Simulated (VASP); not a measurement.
Computed with LDA (Ceperley-Alder, Perdew-Zunger), VASP's LDA PAW potentials (set 64) (plane waves; VASP).

Input for VASP

### KPOINTS
```
K-points
0
G
7 7 7
0 0 0
```

**INCAR**
```
! general
SYSTEM   = ZnSiP2
PREC     = Accurate
ENCUT    = 400
LREAL    = F
LASPH    = T

! electronic loop
EDIFF    = 1E-8
NELM     = 100
ALGO     = Normal
LMAXMIX  = 4

! smearing
ISMEAR   = 0
SIGMA    = 0.01

! ions
IBRION   = 8
NSW      = 1

! output
LWAVE    = F
LCHARG   = F

! other
LEPSILON = T
```

POSCAR:
```
ZnSiP2
1
   -2.6563377024     2.6563377024     5.1809006525
    2.6563377024    -2.6563377024     5.1809006525
    2.6563377024     2.6563377024    -5.1809006525
Zn Si P
2 2 4
Direct
  1.0000000000   1.0000000000   1.0000000000
  0.7500000000   0.2500000000   0.5000000000
  0.5000000000   0.5000000000   1.0000000000
  0.2500000000   0.7500000000   0.5000000000
  0.8750000000   0.8616137813   0.4866137813
  0.1383862187   0.6250000000   0.0133862187
  0.3750000000   0.3883862187   0.5133862187
  0.6116137813   0.1250000000   0.9866137813
```

POTCAR, in this order: Zn Si P (LDA.64 set). Program: vasp_std.

The run wrote:

**OSZICAR**
```
...
       N       E                     dE             d eps       ncg     rms          rms(c)
RMM:   1    -0.216296272217E+00   -0.21630E+00   -0.19356E-03 10061   0.172E+00
RMM:   2    -0.213310868150E+00    0.29854E-02   -0.25496E-03  9356   0.374E-01    0.121E-01
RMM:   3    -0.213210491265E+00    0.10038E-03   -0.24350E-04 10654   0.746E-02    0.619E-02
RMM:   4    -0.213131521666E+00    0.78970E-04   -0.42894E-05 10696   0.304E-02    0.196E-02
RMM:   5    -0.213124033798E+00    0.74879E-05   -0.50302E-06 10741   0.112E-02    0.358E-03
RMM:   6    -0.213133852475E+00   -0.98187E-05   -0.69456E-07 10766   0.323E-03    0.667E-04
RMM:   7    -0.213135857593E+00   -0.20051E-05   -0.15550E-07 10937   0.112E-03    0.242E-04
RMM:   8    -0.213136525298E+00   -0.66771E-06   -0.38759E-08 10759   0.437E-04    0.654E-05
RMM:   9    -0.213136506241E+00    0.19057E-07   -0.44723E-09 11124   0.168E-04    0.340E-05
RMM:  10    -0.213136428333E+00    0.77908E-07   -0.66256E-09 11138   0.979E-05    0.817E-06
RMM:  11    -0.213136413756E+00    0.14577E-07   -0.30876E-09 11448   0.677E-05    0.325E-06
RMM:  12    -0.213136421681E+00   -0.79248E-08   -0.10522E-08 11298   0.541E-05    0.120E-06
 Linear response progress:
  Degree of freedom:   3/  7
       N       E                     dE             d eps       ncg     rms          rms(c)
RMM:   1    -0.266714603276E-01   -0.26671E-01    0.27404E-02 29920   0.827E-01
RMM:   2    -0.217279575180E-01    0.49435E-02   -0.31932E-03 17771   0.288E-01    0.147E-01
RMM:   3    -0.216360417329E-01    0.91916E-04   -0.29427E-04 18242   0.744E-02    0.794E-02
RMM:   4    -0.216483441691E-01   -0.12302E-04   -0.17654E-04 18352   0.463E-02    0.182E-02
RMM:   5    -0.216270125912E-01    0.21332E-04   -0.21115E-05 18424   0.176E-02    0.365E-03
RMM:   6    -0.216314095789E-01   -0.43970E-05   -0.15560E-06 18779   0.424E-03    0.197E-03
RMM:   7    -0.216340967068E-01   -0.26871E-05   -0.62190E-07 18789   0.204E-03    0.641E-04
RMM:   8    -0.216334561852E-01    0.64052E-06   -0.64756E-08 18780   0.734E-04    0.352E-04
RMM:   9    -0.216335422737E-01   -0.86089E-07   -0.47130E-08 18979   0.321E-04    0.602E-05
RMM:  10    -0.216334995241E-01    0.42750E-07   -0.28304E-08 19026   0.112E-04    0.400E-05
RMM:  11    -0.216334906730E-01    0.88511E-08   -0.40446E-08 19456   0.632E-05    0.107E-05
 Linear response progress:
  Degree of freedom:   4/  7
       N       E                     dE             d eps       ncg     rms          rms(c)
RMM:   1    -0.272723518491E-01   -0.27272E-01    0.28595E-02 17294   0.837E-01
RMM:   2    -0.221813224732E-01    0.50910E-02   -0.32193E-03 10328   0.292E-01    0.147E-01
RMM:   3    -0.220485095360E-01    0.13281E-03   -0.34675E-04 10626   0.847E-02    0.782E-02
RMM:   4    -0.220355891986E-01    0.12920E-04   -0.20687E-04 10660   0.523E-02    0.178E-02
RMM:   5    -0.220162599648E-01    0.19329E-04   -0.19142E-05 10683   0.182E-02    0.443E-03
RMM:   6    -0.220194035925E-01   -0.31436E-05   -0.18967E-06 10932   0.434E-03    0.180E-03
RMM:   7    -0.220217021033E-01   -0.22985E-05   -0.23660E-07 10835   0.160E-03    0.350E-04
RMM:   8    -0.220214542818E-01    0.24782E-06   -0.58214E-08 10961   0.540E-04    0.135E-04
RMM:   9    -0.220211149446E-01    0.33934E-06    0.21190E-08 11152   0.271E-04    0.629E-05
RMM:  10    -0.220212379545E-01   -0.12301E-06    0.29567E-09 11089   0.132E-04    0.220E-05
RMM:  11    -0.220212365820E-01    0.13725E-08    0.99519E-09 11387   0.675E-05    0.589E-06
 Linear response progress:
  Degree of freedom:   5/  7
       N       E                     dE             d eps       ncg     rms          rms(c)
RMM:   1    -0.598797879527E-01   -0.59880E-01    0.21313E-02 15550   0.131E+00
RMM:   2    -0.538688392318E-01    0.60109E-02   -0.51560E-03  9736   0.443E-01    0.153E-01
RMM:   3    -0.540146590428E-01   -0.14582E-03   -0.64128E-04 10544   0.123E-01    0.800E-02
RMM:   4    -0.542111435993E-01   -0.19648E-03   -0.24120E-04  9808   0.597E-02    0.212E-02
RMM:   5    -0.541937017091E-01    0.17442E-04   -0.22834E-05 10668   0.207E-02    0.638E-03
RMM:   6    -0.541983120305E-01   -0.46103E-05   -0.27175E-06 10946   0.525E-03    0.408E-03
RMM:   7    -0.542035016708E-01   -0.51896E-05   -0.66895E-07 10566   0.221E-03    0.118E-03
RMM:   8    -0.542051981023E-01   -0.16964E-05   -0.99707E-08  9984   0.967E-04    0.509E-04
RMM:   9    -0.542055744094E-01   -0.37631E-06    0.15237E-08 11065   0.365E-04    0.226E-04
RMM:  10    -0.542059188501E-01   -0.34444E-06    0.25315E-08 10753   0.170E-04    0.403E-05
RMM:  11    -0.542058465929E-01    0.72257E-07    0.19057E-08 11365   0.939E-05    0.194E-05
RMM:  12    -0.542058197687E-01    0.26824E-07   -0.21450E-08 11616   0.690E-05    0.561E-06
RMM:  13    -0.542058252592E-01   -0.54904E-08   -0.19933E-08 11426   0.600E-05    0.247E-06
 Linear response progress:
  Degree of freedom:   6/  7
       N       E                     dE             d eps       ncg     rms          rms(c)
RMM:   1    -0.615418489811E-01   -0.61542E-01    0.15975E-02 28383   0.135E+00
RMM:   2    -0.542727117525E-01    0.72691E-02   -0.60885E-03 16057   0.540E-01    0.159E-01
RMM:   3    -0.543661028111E-01   -0.93391E-04   -0.10084E-03 18240   0.158E-01    0.802E-02
RMM:   4    -0.545534200451E-01   -0.18732E-03   -0.29374E-04 18093   0.616E-02    0.247E-02
RMM:   5    -0.545472151733E-01    0.62049E-05   -0.35946E-05 16606   0.286E-02    0.693E-03
RMM:   6    -0.545585411500E-01   -0.11326E-04   -0.74400E-06 17148   0.107E-02    0.470E-03
RMM:   7    -0.545614996207E-01   -0.29585E-05   -0.17841E-06 18776   0.326E-03    0.206E-03
RMM:   8    -0.545623821078E-01   -0.88249E-06   -0.37030E-07 18454   0.110E-03    0.511E-04
RMM:   9    -0.545638679494E-01   -0.14858E-05   -0.26940E-07 17450   0.562E-04    0.153E-04
RMM:  10    -0.545639684862E-01   -0.10054E-06   -0.52250E-08 18323   0.261E-04    0.477E-05
RMM:  11    -0.545638797508E-01    0.88735E-07   -0.14128E-08 19443   0.128E-04    0.174E-05
RMM:  12    -0.545639102380E-01   -0.30487E-07   -0.50106E-08 19634   0.763E-05    0.436E-06
RMM:  13    -0.545639098828E-01    0.35519E-09   -0.36546E-08 20252   0.613E-05    0.264E-06
 Linear response progress:
  Degree of freedom:   7/  7
       N       E                     dE             d eps       ncg     rms          rms(c)
RMM:   1    -0.622417597541E-01   -0.62242E-01    0.13019E-02 28422   0.133E+00
RMM:   2    -0.549031629940E-01    0.73386E-02   -0.61047E-03 15987   0.532E-01    0.154E-01
RMM:   3    -0.550000899764E-01   -0.96927E-04   -0.94150E-04 18188   0.153E-01    0.785E-02
RMM:   4    -0.551859699014E-01   -0.18588E-03   -0.26491E-04 18273   0.588E-02    0.231E-02
RMM:   5    -0.551777442332E-01    0.82257E-05   -0.37841E-05 16721   0.256E-02    0.663E-03
RMM:   6    -0.551879852301E-01   -0.10241E-04   -0.73027E-06 18524   0.866E-03    0.438E-03
RMM:   7    -0.551896019640E-01   -0.16167E-05   -0.21762E-06 18315   0.278E-03    0.169E-03
RMM:   8    -0.551911243450E-01   -0.15224E-05   -0.82420E-07 16871   0.157E-03    0.424E-04
RMM:   9    -0.551920350513E-01   -0.91071E-06   -0.22838E-07 18960   0.575E-04    0.153E-04
RMM:  10    -0.551922048300E-01   -0.16978E-06   -0.10486E-07 18470   0.229E-04    0.483E-05
RMM:  11    -0.551921424501E-01    0.62380E-07   -0.78938E-09 19378   0.123E-04    0.197E-05
RMM:  12    -0.551921547329E-01   -0.12283E-07   -0.50185E-08 18569   0.823E-05    0.443E-06
RMM:  13    -0.551921592000E-01   -0.44671E-08   -0.26881E-08 20316   0.666E-05    0.247E-06
 Linear response finished
```

OUTCAR:
```
------------------------ aborting loop because EDIFF is reached ----------------------------------------

 HEAD OF MICROSCOPIC STATIC DIELECTRIC TENSOR (INDEPENDENT PARTICLE, excluding Hartree and local field effects)
 ------------------------------------------------------
          11.571191     0.000000    -0.000000
           0.000000    11.571191     0.000000
           0.000000     0.000000    11.671581
 ------------------------------------------------------

 MACROSCOPIC STATIC DIELECTRIC TENSOR (including local field effects in DFT)
 ------------------------------------------------------
          10.794307     0.000000     0.000000
           0.000000    10.794307     0.000000
           0.000000     0.000000    10.905368
 ------------------------------------------------------

 PIEZOELECTRIC TENSOR (including local field effects)  for field in x, y, z        (e  Angst)
          XX          YY          ZZ          XY          YZ          ZX
  --------------------------------------------------------------------------------
  x     0.00000     0.00000     0.00000     0.00000    -5.72225     0.00000
  y     0.00000    -0.00000     0.00000     0.00000     0.00000    -5.72225
  z     0.00000     0.00000     0.00000    -6.25577     0.00000     0.00000

 PIEZOELECTRIC TENSOR (including local field effects)  for field in x, y, z        (C/m^2)
          XX          YY          ZZ          XY          YZ          ZX
  --------------------------------------------------------------------------------
  x     0.00000     0.00000     0.00000     0.00000    -0.62697     0.00000
  y     0.00000    -0.00000     0.00000     0.00000     0.00000    -0.62697
  z     0.00000     0.00000     0.00000    -0.68542     0.00000     0.00000

 BORN EFFECTIVE CHARGES (including local field effects) (in |e|, cummulative output)
 ---------------------------------------------------------------------------------
 ion    1
    1     1.57523     0.02058    -0.00000
    2    -0.02058     1.57523     0.00000
    3     0.00000     0.00000     1.32257
 ion    2
    1     1.57523    -0.02058     0.00000
    2     0.02058     1.57523     0.00000
    3     0.00000     0.00000     1.32257
 ion    3
    1     2.07021    -0.08557     0.00000
    2     0.08557     2.07021     0.00000
    3     0.00000     0.00000     2.30946
 ion    4
    1     2.07021     0.08557    -0.00000
    2    -0.08557     2.07021     0.00000
    3     0.00000     0.00000     2.30946
 ion    5
    1    -1.75833     0.00000    -0.00000
    2     0.00000    -1.88711    -0.21616
    3     0.00000    -0.13730    -1.81601
 ion    6
    1    -1.88711     0.00000     0.21616
    2     0.00000    -1.75833    -0.00000
    3     0.13730     0.00000    -1.81601
 ion    7
    1    -1.75833     0.00000     0.00000
    2     0.00000    -1.88711     0.21616
    3     0.00000     0.13730    -1.81601
 ion    8
    1    -1.88711     0.00000    -0.21616
    2     0.00000    -1.75833     0.00000
    3    -0.13730     0.00000    -1.81601

   1 f  =   14.672083 THz    92.187415 2PiTHz  489.408002 cm-1    60.678832 meV
             X         Y         Z           dx          dy          dz
      0.000000  0.000000  0.000000    -0.000000   -0.000000    0.011373
      0.000000  2.656338  2.590450    -0.000000    0.000000    0.011373
      0.000000  0.000000  5.180901    -0.000000    0.000000    0.484336
      2.656338  0.000000  2.590450    -0.000000   -0.000000    0.484336
      1.257052  1.328169  6.476126     0.000000   -0.274948   -0.238847
      1.328169 -1.257052  3.885675     0.274948    0.000000   -0.238847
      1.399285  1.328169  1.295225     0.000000    0.274948   -0.238847
      1.328169  3.913390 -1.295225    -0.274948    0.000000   -0.238847

   2 f  =   14.650848 THz    92.053994 2PiTHz  488.699690 cm-1    60.591012 meV
             X         Y         Z           dx          dy          dz
      0.000000  0.000000  0.000000    -0.027530   -0.015824   -0.000000
      0.000000  2.656338  2.590450    -0.031527    0.003792   -0.000000
      0.000000  0.000000  5.180901    -0.522942    0.059916   -0.000000
      2.656338  0.000000  2.590450    -0.457814   -0.259739   -0.000000
      1.257052  1.328169  6.476126     0.178692    0.067473    0.054475
      1.328169 -1.257052  3.885675     0.331164    0.036407   -0.267370
      1.399285  1.328169  1.295225     0.178692    0.067473   -0.054475
      1.328169  3.913390 -1.295225     0.331164    0.036407    0.267370

   3 f  =   14.650848 THz    92.053994 2PiTHz  488.699690 cm-1    60.591012 meV
             X         Y         Z           dx          dy          dz
      0.000000  0.000000  0.000000     0.015824   -0.027530    0.000000
      0.000000  2.656338  2.590450    -0.003792   -0.031527    0.000000
      0.000000  0.000000  5.180901    -0.059916   -0.522942    0.000000
      2.656338  0.000000  2.590450     0.259739   -0.457814    0.000000
      1.257052  1.328169  6.476126    -0.036407    0.331164    0.267370
      1.328169 -1.257052  3.885675    -0.067473    0.178692    0.054475
      1.399285  1.328169  1.295225    -0.036407    0.331164   -0.267370
      1.328169  3.913390 -1.295225    -0.067473    0.178692   -0.054475

   4 f  =   14.005270 THz    87.997709 2PiTHz  467.165532 cm-1    57.921118 meV
             X         Y         Z           dx          dy          dz
      0.000000  0.000000  0.000000    -0.000000    0.000000    0.010818
      0.000000  2.656338  2.590450     0.000000    0.000000   -0.010818
      0.000000  0.000000  5.180901    -0.000000    0.000000   -0.556145
      2.656338  0.000000  2.590450     0.000000    0.000000    0.556145
      1.257052  1.328169  6.476126     0.308696    0.000000    0.000000
      1.328169 -1.257052  3.885675     0.000000    0.308696    0.000000
      1.399285  1.328169  1.295225    -0.308696    0.000000   -0.000000
      1.328169  3.913390 -1.295225    -0.000000   -0.308696    0.000000

   5 f  =   13.801267 THz    86.715921 2PiTHz  460.360727 cm-1    57.077430 meV
...
```
(Selected blocks of OUTCAR.)

The dielectric response may not be converged in the k-mesh; for small gaps it tends to come out too large.

The compound is ZnSiP2 in the chalcopyrite structure. It was relaxed first.
